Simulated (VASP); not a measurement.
These are PBE GGA, VASP's PBE PAW potentials (set 64) (plane waves; VASP) values and carry that method's errors.

Input for VASP

File POSCAR:
```
EuO
3.7072190
  0.0000000000   0.7071068637   0.7071068637
  0.7071068637   0.0000000000   0.7071068637
  0.7071068637   0.7071068637   0.0000000000
Eu O
1 1
Cartesian
  0.0000000000   0.0000000000   0.0000000000
  0.7071068637   0.7071068637   0.7071068637
```

### INCAR
```
LASPH = T
GGA = PE
SIGMA = 0.05   ! width (eV)
KGAMMA = F
PREC = Accurate
LWAVE = F
LREAL = F   ! projection in real space or not
KSPACING = 0.6
LCHARG = F
ISMEAR = 0   ! Gaussian
SYSTEM = EuO
LMAXMIX = 6   ! l cut-off of mixed one-centre charges
NELM = 100
ISIF = 2   ! forces and stress, cell fixed
ENCUT = 520
ALGO = Normal   ! blocked Davidson
EDIFF = 1E-6
```

POTCAR, in this order: Eu_2 O (PBE.64 set). Program: vasp_std.

Output of the run:

**OUTCAR**
```
 ion  position               nearest neighbor table
   1  0.000  0.000  0.000-   2 2.62   2 2.62   2 2.62   2 2.62   2 2.62   2 2.62
   2  0.500  0.500  0.500-   1 2.62   1 2.62   1 2.62   1 2.62   1 2.62   1 2.62
  LATTYP: Found a face centered cubic cell.
 ALAT       =     5.2428000000
 Subroutine PRICEL returns:
 Original cell was already a primitive cell.
 Subroutine GETGRP returns: Found 48 space group operations
The static configuration has the point symmetry O_h .
The dynamic configuration has the point symmetry O_h .
 Subroutine INISYM returns: Found 48 space group operations
 Subroutine IBZKPT returns following result:
 Found     10 irreducible k-points:

 Following reciprocal coordinates:
            Coordinates               Weight
  0.125000  0.125000  0.125000      8.000000
  0.375000  0.125000  0.125000     24.000000
 -0.375000  0.125000  0.125000     24.000000
 -0.125000  0.125000  0.125000     24.000000
  0.375000  0.375000  0.125000     24.000000
 -0.375000  0.375000  0.125000     48.000000
 -0.125000  0.375000  0.125000     48.000000
 -0.375000 -0.375000  0.125000     24.000000
  0.375000  0.375000  0.375000      8.000000
 -0.375000  0.375000  0.375000     24.000000
   k-points           NKPTS =     10   k-points in BZ     NKDIM =     10   number of bands    NBANDS=     11
   number of dos      NEDOS =    301   number of ions     NIONS =      2
   total plane-waves  NPLWV =  21952
   dimension x,y,z NGX =    28 NGY =   28 NGZ =   28
   dimension x,y,z NGXF=    56 NGYF=   56 NGZF=   56
   ions per type =               1   1
   PREC   = accura    normal or accurate (medium, high low for compatibility)
   ISTART =      0    job   : 0-new  1-cont  2-samecut
   ICHARG =      2    charge: 1-file 2-atom 10-const
   ISPIN  =      1    spin polarized calculation?
   LNONCOLLINEAR =      F non collinear calculations
   LSORBIT =      F    spin-orbit coupling
   INIWAV =      1    electr: 0-lowe 1-rand  2-diag
   ENCUT  =  520.0 eV  38.22 Ry    6.18 a.u.   6.89  6.89  6.89*2*pi/ulx,y,z
...
```

### OSZICAR
```
       N       E                     dE             d eps       ncg     rms          rms(c)
DAV:   1     0.940347793961E+02    0.94035E+02   -0.65686E+03   228   0.122E+03
DAV:   2    -0.305102259649E+01   -0.97086E+02   -0.91800E+02   326   0.311E+02
DAV:   3    -0.146455648408E+02   -0.11595E+02   -0.11292E+02   356   0.101E+02
DAV:   4    -0.149407559472E+02   -0.29519E+00   -0.29475E+00   360   0.145E+01
DAV:   5    -0.149416711774E+02   -0.91523E-03   -0.91499E-03   335   0.771E-01    0.124E+01
DAV:   6    -0.131464004616E+02    0.17953E+01   -0.14537E+01   349   0.281E+01    0.128E+01
DAV:   7    -0.129943807370E+02    0.15202E+00   -0.82138E-01   342   0.787E+00    0.751E+00
DAV:   8    -0.129996667887E+02   -0.52861E-02   -0.88558E-02   337   0.416E+00    0.825E-01
DAV:   9    -0.129987012458E+02    0.96554E-03   -0.38131E-03   336   0.743E-01    0.161E-01
DAV:  10    -0.129993423375E+02   -0.64109E-03   -0.63583E-04   268   0.268E-01    0.861E-02
DAV:  11    -0.129993924257E+02   -0.50088E-04   -0.13643E-04   343   0.137E-01    0.226E-02
DAV:  12    -0.129993980705E+02   -0.56448E-05   -0.14622E-05   250   0.352E-02    0.376E-03
DAV:  13    -0.129993982140E+02   -0.14351E-06   -0.81595E-07   188   0.914E-03
   1 F= -.12999398E+02 E0= -.12999398E+02  d E =-.239416E-16
```

File OUTCAR:
```
------------------------ aborting loop because EDIFF is reached ----------------------------------------
  FORCE on cell =-STRESS in cart. coord.  units (eV):
  Direction    XX          YY          ZZ          XY          YZ          ZX
  --------------------------------------------------------------------------------------
  Total       -2.7209108     -2.7209108     -2.7209108      0.0000000      0.0000000     -0.0000000
  in kB     -121.0026851   -121.0026851   -121.0026851      0.0000000      0.0000000     -0.0000000
  external PRESSURE =    -121.0026851 kB  Pullay stress =       0.0000000 kB
  volume of cell :       36.03
      direct lattice vectors                 reciprocal lattice vectors
     0.000000000  2.621400000  2.621400000    -0.190737774  0.190737774  0.190737774
     2.621400000  0.000000000  2.621400000     0.190737774 -0.190737774  0.190737774
     2.621400000  2.621400000  0.000000000     0.190737774  0.190737774 -0.190737774
  FREE ENERGIE OF THE ION-ELECTRON SYSTEM (eV)
  ---------------------------------------------------
  free  energy   TOTEN  =       -12.9993982140 eV

  energy  without entropy=      -12.9993982140  energy(sigma->0) =      -12.99939821
```
(Selected blocks of OUTCAR.)

The 4f electrons are frozen in the core of the lanthanide potential, so 4f levels, which can set the real gap, and their magnetism are missing.

The compound is EuO in the rock salt structure. The cell was not relaxed at this level. The run is one of a series of settings (KGAMMA = .FALSE., KSPACING = 0.6, KPOINTS file removed against the base run), some of them coarse on purpose.
